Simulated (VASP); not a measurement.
Calculation: PBE GGA, VASP's PBE PAW potentials (set 64) (plane waves; VASP).

VASP ran on this input.

### KPOINTS
```
Automatic mesh
0
Gamma
8 8 1
0 0 0
```

INCAR:
```
! general
SYSTEM   =  Fe(111) slab
PREC     =  Normal
ENCUT    =  400
LREAL    =  .False.
LASPH    =  .True.   ! aspherical one-centre terms

! electronic loop
EDIFF    =  1E-6
NELM     =  100
NELMIN   =  4
ALGO     =  Normal
LMAXMIX  =  4   ! l cut-off of mixed one-centre charges

! smearing
ISMEAR   =  1   ! Methfessel-Paxton
SIGMA    =  0.1   ! width (eV)

! functional
GGA      =  PE   ! PBE

! spin
ISPIN    =  2
MAGMOM   =  12*2.5

! output
LWAVE    =  .False.
LCHARG   =  .False.
LORBIT   =  11
LVHAR    =  .True.

! other
LDIPOL   =  .True.
IDIPOL   =  3
DIPOL    =  0.5 0.5 0.5
```

### POSCAR
```
Fe(111) slab
1
    4.0075009467     0.0000000000     0.0000000000
   -2.0037499797     3.4705977769     0.0000000000
    0.0000000000     0.0000000000    24.6267736255
Fe
12
Direct
  0.3333330000   0.6666670000   0.3216339213
  0.0000000000   0.0000000000   0.3535763874
  0.6666670000   0.3333330000   0.3804268623
  0.3333330000   0.6666670000   0.4172747173
  0.0000000000   1.0000000000   0.4504584884
  0.6666670000   0.3333330000   0.4833725795
  0.3333330000   0.6666670000   0.5166274205
  0.0000000000   0.0000000000   0.5495415116
  0.6666670000   0.3333330000   0.5827252827
  0.3333330000   0.6666670000   0.6195731377
  0.0000000000   0.0000000000   0.6464236126
  0.6666670000   0.3333330000   0.6783660787
```

POTCAR, in this order: Fe (PBE.64 set). Program: vasp_std. Read from the step before: WAVECAR.

The resulting files:

**OSZICAR**
```
       N       E                     dE             d eps       ncg     rms          rms(c)
DAV:   1    -0.941845863156E+02   -0.94185E+02   -0.49989E-04  5080   0.352E-01    0.244E-01
DAV:   2    -0.942032157229E+02   -0.18629E-01   -0.41740E-02  4736   0.310E+00    0.190E+00
DAV:   3    -0.941840401696E+02    0.19176E-01   -0.34566E-02  4496   0.277E+00    0.225E-01
DAV:   4    -0.941841995793E+02   -0.15941E-03   -0.11455E-03  4184   0.375E-01    0.669E-02
DAV:   5    -0.941842144461E+02   -0.14867E-04   -0.14003E-04  4048   0.132E-01    0.329E-02
DAV:   6    -0.941842193873E+02   -0.49412E-05   -0.27112E-05  3488   0.742E-02    0.151E-02
DAV:   7    -0.941842207224E+02   -0.13351E-05   -0.54929E-06  3048   0.320E-02    0.610E-03
DAV:   8    -0.941842211544E+02   -0.43202E-06   -0.20343E-06  1880   0.211E-02
   1 F= -.94184221E+02 E0= -.94184267E+02  d E =0.138066E-03  mag=    28.3999
```

OUTCAR:
```
------------------------ aborting loop because EDIFF is reached ----------------------------------------
  FORCE on cell =-STRESS in cart. coord.  units (eV):
  Direction    XX          YY          ZZ          XY          YZ          ZX
  --------------------------------------------------------------------------------------
  Total       -2.5696782     -2.5696784     -0.4093413     -0.0000004      0.0000000     -0.0000000
  in kB      -12.0199839    -12.0199850     -1.9147440     -0.0000017      0.0000000     -0.0000000
  external PRESSURE =      -8.6515710 kB  Pullay stress =       0.0000000 kB
  volume of cell :      342.52
      direct lattice vectors                 reciprocal lattice vectors
     4.007500947  0.000000000  0.000000000     0.249532068  0.144067365  0.000000000
    -2.003749980  3.470597777  0.000000000     0.000000000  0.288134801  0.000000000
     0.000000000  0.000000000 24.626773626     0.000000000  0.000000000  0.040606212
 POSITION                                       TOTAL-FORCE (eV/Angst)
 -----------------------------------------------------------------------------------
     -0.00000      2.31373      7.92081        -0.000000      0.000000     -0.010344
      0.00000      0.00000      8.70745        -0.000000     -0.000000      0.007346
      2.00375      1.15686      9.36869        -0.000000     -0.000000      0.006364
     -0.00000      2.31373     10.27613        -0.000000      0.000000      0.001646
      0.00000      0.00000     11.09334        -0.000000     -0.000000     -0.007316
      2.00375      1.15686     11.90391        -0.000000      0.000000      0.010861
     -0.00000      2.31373     12.72287         0.000000     -0.000000     -0.010861
      0.00000      0.00000     13.53343        -0.000000      0.000000      0.007316
      2.00375      1.15686     14.35064         0.000000     -0.000000     -0.001646
     -0.00000      2.31373     15.25809         0.000000      0.000000     -0.006364
      0.00000      0.00000     15.91933        -0.000000      0.000000     -0.007346
      2.00375      1.15686     16.70597         0.000000      0.000000      0.010344
 -----------------------------------------------------------------------------------
    total drift:                               -0.000000      0.000000      0.000000
  FREE ENERGIE OF THE ION-ELECTRON SYSTEM (eV)
  ---------------------------------------------------
  free  energy   TOTEN  =       -94.1842211544 eV

  energy  without entropy=      -94.1843592200  energy(sigma->0) =      -94.18426718

 total charge

# of ion       s       p       d       tot
------------------------------------------
    1        0.468   0.297   6.210   6.976
    2        0.498   0.468   6.292   7.258
    3        0.481   0.504   6.207   7.192
    4        0.486   0.543   6.251   7.280
    5        0.490   0.539   6.253   7.281
    6        0.482   0.536   6.237   7.255
    7        0.482   0.536   6.237   7.255
    8        0.490   0.539   6.253   7.281
    9        0.486   0.543   6.251   7.280
   10        0.481   0.504   6.207   7.192
   11        0.498   0.468   6.292   7.258
   12        0.468   0.297   6.210   6.976
--------------------------------------------------
tot          5.809   5.773  74.900  86.481

 magnetization (x)

# of ion       s       p       d       tot
------------------------------------------
    1        0.010   0.004   2.811   2.824
    2       -0.011  -0.025   2.274   2.239
    3       -0.009  -0.046   2.483   2.428
    4       -0.014  -0.059   2.320   2.247
    5       -0.012  -0.057   2.234   2.165
    6       -0.014  -0.057   2.149   2.078
    7       -0.014  -0.057   2.149   2.078
    8       -0.012  -0.057   2.234   2.165
    9       -0.014  -0.059   2.320   2.247
   10       -0.009  -0.046   2.483   2.428
   11       -0.011  -0.025   2.274   2.239
   12        0.010   0.004   2.811   2.824
--------------------------------------------------
tot         -0.102  -0.479  28.543  27.962
```
(Selected blocks of OUTCAR.)

The cell is a thin slab with vacuum, built from Fe (bcc): (111) face.
